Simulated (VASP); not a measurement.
All values below come from LDA (Ceperley-Alder, Perdew-Zunger), VASP's LDA PAW potentials (set 64) (plane waves; VASP).

Input for VASP

### INCAR
```
! general
SYSTEM   =  CoAl
PREC     =  Accurate
ENCUT    =  520
LREAL    =  .FALSE.
LASPH    =  .TRUE.
ICHARG   =  11

! electronic loop
EDIFF    =  1E-7
NELM     =  100
ALGO     =  Normal
LMAXMIX  =  4

! smearing
ISMEAR   =  0
SIGMA    =  0.05

! output
LWAVE    =  .FALSE.
LCHARG   =  .FALSE.
LORBIT   =  11
```

**KPOINTS**
```
k-points along high-symmetry lines
15
Line-mode
Reciprocal
  0.000000   0.000000   0.000000 ! GAMMA
  0.000000   0.500000   0.000000 ! X

  0.000000   0.500000   0.000000 ! X
  0.500000   0.500000   0.000000 ! M

  0.500000   0.500000   0.000000 ! M
  0.000000   0.000000   0.000000 ! GAMMA

  0.000000   0.000000   0.000000 ! GAMMA
  0.500000   0.500000   0.500000 ! R

  0.500000   0.500000   0.500000 ! R
  0.000000   0.500000   0.000000 ! X

  0.500000   0.500000   0.500000 ! R
  0.500000   0.500000   0.000000 ! M
```

### POSCAR
```
CoAl
1
    2.7952605537     0.0000000000     0.0000000000
    0.0000000000     2.7952605537     0.0000000000
   -0.0000000000    -0.0000000000     2.7952605537
Al Co
1 1
Direct
  0.5000000000   0.5000000000   0.5000000000
  0.0000000000   0.0000000000   0.0000000000
```

POTCAR, in this order: Al Co (LDA.64 set). Program: vasp_std. Read from the step before: CHGCAR.

Task: What will the output report for the number of irreducible k-points (NKPTS), largest plane-wave count, number of space-group operations, FFT grid (NGX, NGY, NGZ)?

Result: 
```
Property                                      Result
--------------------------------------  ------------
number of irreducible k-points (NKPTS)            90
largest plane-wave count                         624
number of space-group operations                  48
FFT grid (NGX, NGY, NGZ)                24 × 24 × 24
```

The compound is CoAl in the CsCl type structure. It was relaxed first, which changed the volume by -7 %. The run is not spin-polarised, so no magnetic state was tried.
